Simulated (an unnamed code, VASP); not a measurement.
# ZrTeSe in two plane-wave programs, part 3 of 3

Aim: how closely do two programs agree when they are given the same cell, functional and k mesh? The cell is taken from a series of runs on this material, whose earlier steps may have relaxed, scaled, displaced or heated it; both programs get it as it stands.

VASP 6.6.1 and the unnamed code.

So far: The structure; the unnamed code: zone-centre phonons, PBE, pair 1; VASP: zone-centre phonons, PBE, pair 1; Side by side.

## (5) the unnamed code: zone-centre phonons, PBE, pair 2

Level of this step: the unnamed code beside VASP: Kohn-Sham DFT, plane waves, PBE (unnamed code).

Second derivatives magnify differences that forces hide, and they need a tight electronic threshold.

The cell is taken from a series of runs on this material, whose earlier steps may have relaxed, scaled, displaced or heated it; both programs get it as it stands.

Input file input.yaml:

```yaml
crystal:
  lattice:
    - [3.9278724827, 0.0, 0.0]
    - [-1.9639362414, 3.4016373528, 0.0]
    - [0.0, 0.0, 30.0]
  atoms:
    - { symbol: Zr, position: [0.0, 0.0, 0.3367802179] }
    - { symbol: Se, position: [0.3333333333, 0.6666666667, 0.3854257677] }
    - { symbol: Te, position: [0.6666666667, 0.3333333333, 0.2744606811] }
  periodic: [true, true, false]
kpoints:
  mp_grid: { grid: [12, 12, 1] }
hamiltonian:
  xc: pbe
  pseudopotentials: { kind: paw, paw: { folder: soft_1 } }
scf:
  occupations: { method: methfessel_paxton, width: 0.2 }
output:
  eigenvalues: true
phonons:
  method: dfpt
```

Launch:

```sh
> dft run input.yaml --threads 4 --pin off --max-ram 16384MiB --backend cpu --events-out ev --progress --plain --runs-dir out
```

Numbers of over 12 decimals in the logs are rounded to 6 here.

Log:

```text
[...]
Crystal: 3 atoms, lattice volume = 400.836 Å³
Basis set: ecut = 420 eV, 7937 PW (Γ), exchange–correlation on 54×54×432 points (8 copies of the dense FFT grid, shifted against one another)
Bands: 27, of which v1, the nominal top of the filled ones, is band 22 counted from 1 (21 counted from 0)
Symmetry: 6 space group operations
k-points: 43 of 144 (irreducible under 2 space group operations, time reversal used)
[...]
k-point 2: bands = [... 18 lower, -7.7307, -6.5758, -6.0285, -5.5631, -4.3301, -3.5375, -3.2751, -1.9828, ... 1 higher]
  k-point 42: bands = [... 18 lower, -8.0311, -7.5655, -7.2544, -6.6739, -3.9021, -3.3762, -2.8891, -1.8743, ... 1 higher]
[...]
ASR residual: 5.027e-5 → 0.000e0 eV/Å²; symmetrization residual: 5.176e-5 eV/Å²
  ASR residual per site (eV/Å²): 5.03e-5 3.37e-5 3.60e-5
  Γ frequencies (cm⁻¹): 0.00 0.00 0.00 92.06 92.06 140.13 140.13 152.67 230.97
[...]
[key lines of the parts left out:]
SCF converged after 13 iterations
Free energy (F): -16636.363536 eV
Fermi energy:    -4.898867 eV
```

Wall time 1.8 min (4 threads of Arm Neoverse V2, shared host); peak memory 1.9 GiB.

## (6) VASP: zone-centre phonons, PBE, pair 2

The same cell, functional, mesh and smearing now go to VASP, with its own data sets.

Input file INCAR:

```
SYSTEM = ZrTeSe
PREC = Accurate
ENCUT = 500
EDIFF = 1E-08
NELM = 120
ISMEAR = 1
SIGMA = 0.2
LREAL = .FALSE.
ALGO = Normal
GGA = PE
NBANDS = 18
LASPH = .TRUE.
LORBIT = 11
LWAVE = .FALSE.
LCHARG = .FALSE.
ISIF = 2
IBRION = 8
GGA_COMPAT = .FALSE.
NELMDL = -8
KPAR = 2
```

Input file POSCAR:

```
ZrTeSe
1.0
    3.9278724827      0.0000000000      0.0000000000
   -1.9639362414      3.4016373528      0.0000000000
    0.0000000000      0.0000000000     30.0000000000
Zr Se Te
1 1 1
Direct
    0.0000000000      0.0000000000      0.3367802179
    0.3333333333      0.6666666667      0.3854257677
    0.6666666667      0.3333333333      0.2744606811
```

Input file KPOINTS:

```
Automatic mesh
0
Gamma
12 12 1
0 0 0
```

The projector-augmented-wave data sets are Zr_sv, Se and Te (PBE family, release 64).

Launch:

```sh
> mpirun -np 2 vasp_std
```

Log:

```text
[... set-up lines as in an earlier step ...]
 entering main loop
       N       E                     dE             d eps       ncg     rms          rms(c)
DAV:   1     0.181000351850E+03    0.18100E+03   -0.90697E+03   852   0.912E+02
DAV:   2     0.728928776481E+00   -0.18027E+03   -0.17722E+03   970   0.212E+02
DAV:   3    -0.189226979181E+02   -0.19652E+02   -0.19596E+02  1220   0.676E+01
DAV:   4    -0.199519454785E+02   -0.10292E+01   -0.10265E+01  1070   0.127E+01
[...]
DAV:  29    -0.185230854283E+02   -0.17460E-07    0.10685E-09   616   0.271E-05    0.134E-05
DAV:  30    -0.185230854442E+02   -0.15893E-07    0.10335E-09   576   0.256E-05    0.283E-06
DAV:  31    -0.185230854459E+02   -0.17119E-08    0.11085E-09   480   0.835E-06
   1 F= -.18523085E+02 E0= -.18523672E+02  d E =0.175959E-02
 Linear response reoptimize wavefunctions to high precision
DAV:   1    -0.185230854479E+02   -0.19504E-08    0.11157E-09   574   0.670E-06
DAV:   2    -0.185230854478E+02    0.36380E-11    0.11214E-09   470   0.212E-06
[...]
RMM:  14    -0.437970715118E-01   -0.24301E-07    0.13095E-07  7078   0.811E-05    0.160E-05
RMM:  15    -0.437971166081E-01   -0.45096E-07   -0.76068E-08  6516   0.524E-05    0.124E-06
RMM:  16    -0.437971116165E-01    0.49916E-08    0.56233E-08  6992   0.307E-05    0.406E-06
 first order change of Fermi-energy   0.25251E-03
 force on displaced ion       3 direction 1 :  -2.430   0.000  -0.001
 Linear response progress:
  Degree of freedom:   6/  6
       N       E                     dE             d eps       ncg     rms          rms(c)
RMM:   1    -0.812971102882E-01   -0.81297E-01    0.18650E-03  1723   0.843E-01
RMM:   2    -0.770757870702E-01    0.42213E-02   -0.61029E-03  1400   0.301E-01    0.132E-01
RMM:   3    -0.770484826088E-01    0.27304E-04   -0.53796E-04  1376   0.106E-01    0.885E-02
RMM:   4    -0.770923796654E-01   -0.43897E-04   -0.16949E-04  1480   0.492E-02    0.586E-02
[...]
RMM:  16    -0.771513450899E-01   -0.40357E-07   -0.43358E-07  1641   0.847E-05    0.125E-05
RMM:  17    -0.771513669673E-01   -0.21877E-07   -0.24272E-07  1643   0.445E-05    0.565E-06
RMM:  18    -0.771513669879E-01   -0.20581E-10   -0.34038E-08  1541   0.294E-05    0.660E-06
 first order change of Fermi-energy  -0.37197E+00
 force on displaced ion       3 direction 3 :   0.000  -0.000  -7.640
 Linear response finished
```

Parts of OUTCAR (step 6):

```text
  Total       -0.4674442     -0.4674442      0.0356323      0.0000000      0.0000000      0.0000000
  in kB       -1.8684164     -1.8684164      0.1424255      0.0000000      0.0000000      0.0000000
  external PRESSURE =      -1.1981358 kB  Pullay stress =       0.0000000 kB

 POSITION                                       TOTAL-FORCE (eV/Angst)
 -----------------------------------------------------------------------------------
      0.00000      0.00000     10.10341        -0.000000      0.000000     -0.001799
     -0.00000      2.26776     11.56277         0.000000     -0.000000      0.014810
      1.96394      1.13388      8.23382        -0.000000     -0.000000     -0.013011
 -----------------------------------------------------------------------------------
    total drift:                                0.000000     -0.000000     -0.000119

[... 2 further parts left out ...]
```

## (7) Differences

What differs besides the data sets and the points named for the pairs above, as far as they apply: the data sets hold 44 valence electrons in the unnamed code (on its PAW soft_1 files) and 24 in VASP. Total energies have different zeros and are not compared.

The two programs side by side:

```
                  quantity  unnamed  VASP  difference
optical mode 1 to 2 (cm⁻¹)    92.1   92.6     -0.53 %
optical mode 3 to 4 (cm⁻¹)   140.1  141.0     -0.61 %
     optical mode 5 (cm⁻¹)   152.7  152.9     -0.15 %
     optical mode 6 (cm⁻¹)   231.0  231.0     +0.01 %
```

Modes are paired by rising frequency, not by their patterns, so a pair may set unlike modes beside each other; they are those without the splitting of longitudinal modes. Where the cell holds vacuum, a pressure given here is an average over it and none of the material.

## (8) Summary of results

* r.m.s. difference of the optical zone-centre modes, each program's sorted by frequency (zone-centre phonons, PBE, pair 1): 0.82 cm⁻¹
* difference in optical mode 3 (zone-centre phonons, PBE, pair 1): -0.9 %
* r.m.s. difference of the optical zone-centre modes, each program's sorted by frequency (zone-centre phonons, PBE, pair 2): 0.58 cm⁻¹
* difference in optical mode 3 to 4 (zone-centre phonons, PBE, pair 2): -0.6 %

In words: The r.m.s. difference of the optical zone-centre modes, each program's sorted by frequency is 0.82 cm⁻¹ (zone-centre phonons, PBE, pair 1). The data sets hold unlike numbers of valence electrons (44 in the unnamed code and 24 in VASP), so part of the differences may come from the potentials. Among the rows given in per cent, the largest difference of the zone-centre phonons, PBE, pair 1 pair is in optical mode 3, -0.9 %. Among the rows given in per cent, the largest difference of the zone-centre phonons, PBE, pair 2 pair is in optical mode 3 to 4, -0.6 %. Such differences can come from data sets, numerical settings and the points named under the comparisons, not from the functional's error against experiment.

[Lines on the potential files, build, host, timing and source positions are cut from VASP's logs without a mark.]

[Logs are printed without paths, hosts, clocks, repeated set-up lines and the standing remarks that a program may print on its own settings, such as how far it seeks lower states.]

[Hosts, paths, dates, database ids (printed as entryN), source tags and the programs' standing remarks are cut or masked in the printed files.]

[VASP runs that did not converge can be left out without a line of their own.]
